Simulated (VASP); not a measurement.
Calculation: revTPSS meta-GGA, VASP's PBE PAW potentials (set 64) (plane waves; VASP 6.6.1).

Input for VASP

**KPOINTS**
```
Automatic mesh
0
Gamma
7 7 7
0 0 0
```

File POSCAR:
```
Li2Se
6.0782580
  0.0000000000   0.4999999644   0.4999999644
  0.4999999644   0.0000000000   0.4999999644
  0.4999999644   0.4999999644   0.0000000000
Li Se
2 1
Cart
  0.2499999822   0.2499999822   0.2499999822
  0.7499999466   0.7499999466   0.7499999466
  0.9999999288   0.4999999644   0.4999999644
```

INCAR:
```
SYSTEM = Li2Se
PREC = Accurate
ENCUT = 520
EDIFF = 1E-7
NELM = 100
ALGO = Normal
LREAL = .FALSE.
LASPH = .TRUE.
ISMEAR = 0
SIGMA = 0.05
METAGGA = RTPSS
LMIXTAU = .TRUE.
LMAXMIX = 4
LWAVE = .FALSE.
LCHARG = .FALSE.
ISIF = 2
```

POTCAR, in this order: Li_sv Se (PBE.64 set). Program: vasp_std.

What VASP printed:

File OUTCAR:
```
 ion  position               nearest neighbor table
   1  0.250  0.250  0.250-   3 2.63   3 2.63   3 2.63   3 2.63
   2  0.750  0.750  0.750-   3 2.63   3 2.63   3 2.63   3 2.63
   3  0.000  0.000  0.000-   2 2.63   2 2.63   2 2.63   1 2.63   2 2.63   1 2.63   1 2.63   1 2.63
  LATTYP: Found a face centered cubic cell.
 ALAT       =     6.0782575672
 Subroutine PRICEL returns:
 Original cell was already a primitive cell.
 Subroutine GETGRP returns: Found 48 space group operations
The static configuration has the point symmetry O_h .
The dynamic configuration has the point symmetry O_h .
 Subroutine INISYM returns: Found 48 space group operations
 Subroutine IBZKPT returns following result:
 Found     20 irreducible k-points:

 Following reciprocal coordinates:
            Coordinates               Weight
  0.000000  0.000000  0.000000      1.000000
  0.142857  0.000000  0.000000      8.000000
  0.285714  0.000000  0.000000      8.000000
  0.428571  0.000000  0.000000      8.000000
  0.142857  0.142857  0.000000      6.000000
  0.285714  0.142857  0.000000     24.000000
  0.428571  0.142857  0.000000     24.000000
 -0.428571  0.142857  0.000000     24.000000
 -0.285714  0.142857  0.000000     24.000000
 -0.142857  0.142857  0.000000     12.000000
  0.285714  0.285714  0.000000      6.000000
  0.428571  0.285714  0.000000     24.000000
 -0.428571  0.285714  0.000000     24.000000
 -0.285714  0.285714  0.000000     12.000000
  0.428571  0.428571  0.000000      6.000000
 -0.428571  0.428571  0.000000     12.000000
  0.428571  0.285714  0.142857     24.000000
 -0.428571  0.285714  0.142857     48.000000
 -0.428571  0.428571  0.142857     24.000000
 -0.285714  0.428571  0.142857     24.000000
   k-points           NKPTS =     20   k-points in BZ     NKDIM =     20   number of bands    NBANDS=     10
   number of dos      NEDOS =    301   number of ions     NIONS =      3
   total plane-waves  NPLWV =  32768
...
```

File OSZICAR:
```
       N       E                     dE             d eps       ncg     rms          rms(c)
DAV:   1     0.544725444550E+02    0.54473E+02   -0.56770E+03   408   0.122E+03
DAV:   2     0.129247062247E+01   -0.53180E+02   -0.50859E+02   636   0.289E+02
DAV:   3    -0.706771575908E+01   -0.83602E+01   -0.83061E+01   752   0.100E+02
DAV:   4    -0.826240031653E+01   -0.11947E+01   -0.11889E+01   720   0.401E+01
DAV:   5    -0.840342631873E+01   -0.14103E+00   -0.14073E+00   692   0.126E+01    0.359E+00
DAV:   6    -0.441482303362E+01    0.39886E+01   -0.10553E+01   400   0.421E+01    0.163E+00
DAV:   7    -0.522984418138E+01   -0.81502E+00   -0.43999E+00   608   0.245E+01    0.227E+00
DAV:   8    -0.553177152997E+01   -0.30193E+00   -0.81076E-01   420   0.105E+01    0.140E+00
DAV:   9    -0.630189907933E+01   -0.77013E+00   -0.34527E+00   658   0.120E+01    0.182E+00
DAV:  10    -0.587199657323E+01    0.42990E+00   -0.51232E+05   400   0.242E+06    0.139E+00
DAV:  11    -0.606533178545E+01   -0.19334E+00   -0.51530E+00   402   0.331E+01    0.983E-01
DAV:  12    -0.538620665178E+01    0.67913E+00   -0.45535E-01   552   0.622E+00    0.595E-01
DAV:  13    -0.530421304821E+01    0.81994E-01   -0.25162E-01   428   0.687E+00    0.511E-01
DAV:  14    -0.532901188646E+01   -0.24799E-01   -0.29613E-02   586   0.187E+00    0.427E-01
DAV:  15    -0.534550981649E+01   -0.16498E-01   -0.25745E-03   438   0.819E-01    0.424E-01
DAV:  16    -0.533930747102E+01    0.62023E-02   -0.20386E-03   432   0.637E-01    0.413E-01
DAV:  17    -0.532634987148E+01    0.12958E-01   -0.28203E-02   400   0.198E+00    0.595E-01
DAV:  18    -0.535314845075E+01   -0.26799E-01   -0.15098E-02   404   0.177E+00    0.728E-01
DAV:  19    -0.535345260070E+01   -0.30415E-03   -0.18512E-03   602   0.383E-01    0.748E-01
DAV:  20    -0.535264647766E+01    0.80612E-03   -0.25793E-04   432   0.227E-01    0.729E-01
DAV:  21    -0.535547219397E+01   -0.28257E-02   -0.20484E-02   400   0.164E+00    0.641E-01
DAV:  22    -0.535355463839E+01    0.19176E-02   -0.13922E-03   420   0.494E-01    0.607E-01
DAV:  23    -0.535310247546E+01    0.45216E-03   -0.25946E-03   422   0.385E-01    0.540E-01
DAV:  24    -0.535574429567E+01   -0.26418E-02   -0.10516E-03   514   0.401E-01    0.529E-01
DAV:  25    -0.535834574287E+01   -0.26014E-02   -0.93863E-04   546   0.441E-01    0.538E-01
DAV:  26    -0.536029294157E+01   -0.19472E-02   -0.10181E-03   474   0.507E-01    0.560E-01
DAV:  27    -0.535895915155E+01    0.13338E-02   -0.24394E-04   434   0.263E-01    0.555E-01
DAV:  28    -0.535864262864E+01    0.31652E-03   -0.53514E-05   454   0.127E-01    0.549E-01
DAV:  29    -0.535824197332E+01    0.40066E-03   -0.54562E-05   582   0.900E-02    0.535E-01
DAV:  30    -0.534964637151E+01    0.85956E-02   -0.61744E-03   498   0.111E+00    0.430E-01
DAV:  31    -0.535219062251E+01   -0.25443E-02   -0.27725E-04   450   0.257E-01    0.360E-01
DAV:  32    -0.535109505649E+01    0.10956E-02   -0.37069E-04   412   0.175E-01    0.305E-01
DAV:  33    -0.534858873144E+01    0.25063E-02   -0.22068E-03   424   0.472E-01    0.176E-01
DAV:  34    -0.535148857610E+01   -0.28998E-02   -0.44016E-04   430   0.395E-01    0.120E-01
DAV:  35    -0.535391810330E+01   -0.24295E-02   -0.79063E-04   448   0.521E-01    0.752E-02
DAV:  36    -0.535468486478E+01   -0.76676E-03   -0.26781E-04   438   0.308E-01    0.477E-02
DAV:  37    -0.535487477549E+01   -0.18991E-03   -0.53010E-05   412   0.141E-01    0.242E-02
DAV:  38    -0.535498248960E+01   -0.10771E-03   -0.76231E-05   400   0.172E-01    0.821E-03
DAV:  39    -0.535498225838E+01    0.23122E-06   -0.23914E-06   428   0.233E-02    0.297E-03
DAV:  40    -0.535498308071E+01   -0.82232E-06   -0.13371E-06   412   0.204E-02    0.913E-04
DAV:  41    -0.535498272202E+01    0.35869E-06   -0.54494E-07   432   0.123E-02    0.149E-03
DAV:  42    -0.535498300295E+01   -0.28092E-06   -0.55348E-07   430   0.118E-02    0.878E-04
DAV:  43    -0.535498317536E+01   -0.17241E-06   -0.25747E-08   224   0.258E-03    0.220E-04
DAV:  44    -0.535498319887E+01   -0.23513E-07   -0.75500E-09   212   0.135E-03
   1 F= -.53549832E+01 E0= -.53549832E+01  d E =-.822681E-25
```

**OUTCAR**
```
------------------------ aborting loop because EDIFF is reached ----------------------------------------
  FORCE on cell =-STRESS in cart. coord.  units (eV):
  Direction    XX          YY          ZZ          XY          YZ          ZX
  --------------------------------------------------------------------------------------
  Total       -0.7103953     -0.7103953     -0.7103953      0.0000000      0.0000000     -0.0000000
  in kB      -20.2737171    -20.2737171    -20.2737171      0.0000000      0.0000000     -0.0000000
  external PRESSURE =     -20.2737171 kB  Pullay stress =       0.0000000 kB
  volume of cell :       56.14
      direct lattice vectors                 reciprocal lattice vectors
     0.000000000  3.039128784  3.039128784    -0.164520833  0.164520833  0.164520833
     3.039128784  0.000000000  3.039128784     0.164520833 -0.164520833  0.164520833
     3.039128784  3.039128784  0.000000000     0.164520833  0.164520833 -0.164520833
 POSITION                                       TOTAL-FORCE (eV/Angst)
 -----------------------------------------------------------------------------------
      1.51956      1.51956      1.51956        -0.000000     -0.000000     -0.000000
      4.55869      4.55869      4.55869        -0.000000      0.000000     -0.000000
      0.00000      0.00000      0.00000         0.000000      0.000000      0.000000
 -----------------------------------------------------------------------------------
    total drift:                                0.000000     -0.000000      0.000000
  FREE ENERGIE OF THE ION-ELECTRON SYSTEM (eV)
  ---------------------------------------------------
  free  energy   TOTEN  =        -5.3549831989 eV

  energy  without entropy=       -5.3549831989  energy(sigma->0) =       -5.35498320
```
(Selected blocks of OUTCAR.)

The compound is Li2Se in the antifluorite structure. This cell is one point of a volume scan, at 1.06 of the reference volume.
